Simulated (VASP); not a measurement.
All values below come from PBE GGA, VASP's PBE PAW potentials (set 64) (plane waves; VASP).

The input files of a VASP run:

File POSCAR:
```
Hf
1
    1.5555070000    -2.8299640000     0.0000000000
    1.5555070000     2.8299640000     0.0000000000
    0.0000000000     0.0000000000     5.0645630000
Hf
2
Direct
  0.3333330000   0.6666670000   0.2500000000
  0.6859900000   0.3526560000   0.7500000000
```

File KPOINTS:
```
Automatic mesh
0
Gamma
12 12 7
0 0 0
```

INCAR:
```
SYSTEM = Hf
PREC = Accurate
ENCUT = 300
EDIFF = 1E-6
NELM = 100
ALGO = Normal
LREAL = .FALSE.
LASPH = .TRUE.
ISMEAR = 1
SIGMA = 0.1
GGA = PE
LMAXMIX = 6
LWAVE = .FALSE.
LCHARG = .FALSE.
ISIF = 2
```

POTCAR, in this order: Hf_pv (PBE.64 set). Program: vasp_std.

What VASP printed:

**OSZICAR**
```
       N       E                     dE             d eps       ncg     rms          rms(c)
DAV:   1     0.322048396504E+02    0.32205E+02   -0.89616E+03  8846   0.901E+02
DAV:   2    -0.191122201453E+02   -0.51317E+02   -0.50322E+02 10586   0.205E+02
DAV:   3    -0.205141583655E+02   -0.14019E+01   -0.13897E+01 11102   0.255E+01
DAV:   4    -0.205270809935E+02   -0.12923E-01   -0.12907E-01  9804   0.303E+00
DAV:   5    -0.205272980543E+02   -0.21706E-03   -0.21700E-03 11376   0.309E-01    0.652E+01
DAV:   6    -0.200048091779E+02    0.52249E+00   -0.49944E-01  8846   0.540E+00    0.385E+01
DAV:   7    -0.198230223467E+02    0.18179E+00   -0.82903E-01  8946   0.667E+00    0.194E+00
DAV:   8    -0.198134015613E+02    0.96208E-02   -0.54930E-02  9338   0.178E+00    0.236E-01
DAV:   9    -0.198134984082E+02   -0.96847E-04   -0.11509E-03 11648   0.267E-01    0.210E-01
DAV:  10    -0.198134879665E+02    0.10442E-04   -0.67374E-05  9590   0.656E-02    0.292E-01
DAV:  11    -0.198134891262E+02   -0.11597E-05   -0.10554E-05 10502   0.252E-02    0.138E-02
DAV:  12    -0.198134894386E+02   -0.31241E-06   -0.57899E-07  6634   0.628E-03
   1 F= -.19813489E+02 E0= -.19813684E+02  d E =0.583387E-03
```

File OUTCAR:
```
------------------------ aborting loop because EDIFF is reached ----------------------------------------
  FORCE on cell =-STRESS in cart. coord.  units (eV):
  Direction    XX          YY          ZZ          XY          YZ          ZX
  --------------------------------------------------------------------------------------
  Total        1.2076305     -0.7789797     -0.0543825     -0.1780354      0.0000000      0.0000000
  in kB       43.3930132    -27.9905773     -1.9540914     -6.3972316      0.0000000      0.0000000
  external PRESSURE =       4.4827815 kB  Pullay stress =       0.0000000 kB
  volume of cell :       44.59
      direct lattice vectors                 reciprocal lattice vectors
     1.555507000 -2.829964000  0.000000000     0.321438605 -0.176680693  0.000000000
     1.555507000  2.829964000  0.000000000     0.321438605  0.176680693  0.000000000
     0.000000000  0.000000000  5.064563000     0.000000000  0.000000000  0.197450402
 POSITION                                       TOTAL-FORCE (eV/Angst)
 -----------------------------------------------------------------------------------
      1.55551      0.94332      1.26614         0.137130     -0.122917      0.000000
      1.61562     -0.94332      3.79842        -0.137130      0.122917      0.000000
 -----------------------------------------------------------------------------------
    total drift:                                0.000033      0.000001      0.000000
  FREE ENERGIE OF THE ION-ELECTRON SYSTEM (eV)
  ---------------------------------------------------
  free  energy   TOTEN  =       -19.8134894386 eV

  energy  without entropy=      -19.8140728253  energy(sigma->0) =      -19.81368390
```
(Selected blocks of OUTCAR.)

**OUTCAR**
```
 val. band max:        4.9381169921   @ k =   0.0000   0.0000   0.2857

 cond. band min:       4.9456791400   @ k =  -0.1667   0.0833   0.0000


 Fermi energy:         4.9419624776

 k-point     1 :       0.0000    0.0000    0.0000
  band No.  band energies     occupation
      1     -26.1248      2.00000
      2     -25.4002      2.00000
      3     -25.3369      2.00000
      4     -25.2737      2.00000
      5     -25.2517      2.00000
      6     -25.2113      2.00000
      7      -2.4490      2.00000
      8       1.2158      2.00000
      9       5.5701     -0.00000
     10       5.6892     -0.00000
     11       6.3261     -0.00000
     12       6.5517     -0.00000
     13       6.6072     -0.00000
     14       7.3951      0.00000

 k-point     2 :       0.0833    0.0000    0.0000
  band No.  band energies     occupation
      1     -26.1053      2.00000
      2     -25.4224      2.00000
      3     -25.3721      2.00000
      4     -25.2839      2.00000
      5     -25.2604      2.00000
      6     -25.2498      2.00000
      7      -2.2309      2.00000
      8       1.4351      2.00000
      9       5.3072     -0.00000
     10       5.5774     -0.00000
     11       6.2334     -0.00000
     12       6.6331     -0.00000
     13       6.8446     -0.00000
     14       7.2073      0.00000

 k-point     3 :       0.0000    0.0833    0.0000
  band No.  band energies     occupation
      1     -26.1065      2.00000
      2     -25.4147      2.00000
      3     -25.3794      2.00000
      4     -25.2919      2.00000
      5     -25.2590      2.00000
      6     -25.2421      2.00000
      7      -2.2318      2.00000
      8       1.4304      2.00000
      9       5.2794     -0.00002
     10       5.6230     -0.00000
     11       6.1865     -0.00000
     12       6.5680     -0.00000
     13       6.8911     -0.00000
     14       7.2295      0.00000

 k-point     4 :       0.1667    0.0000    0.0000
  band No.  band energies     occupation
...
```

At this cut-off the stress carries a Pulay error, which pulls relaxed volumes low. Unless said otherwise, spin-orbit coupling is left out, though it shifts the bands of the heavy elements here.

The crystal is hcp Hf distorted on purpose: the cell is strained in the basal plane, so it is no longer hexagonal and the in-plane stress is strongly anisotropic, and the atoms are displaced from their ideal sites. Neither cell nor atoms were relaxed. The run is one of a series of settings (ENCUT = 300 against the base run), some of them coarse on purpose.
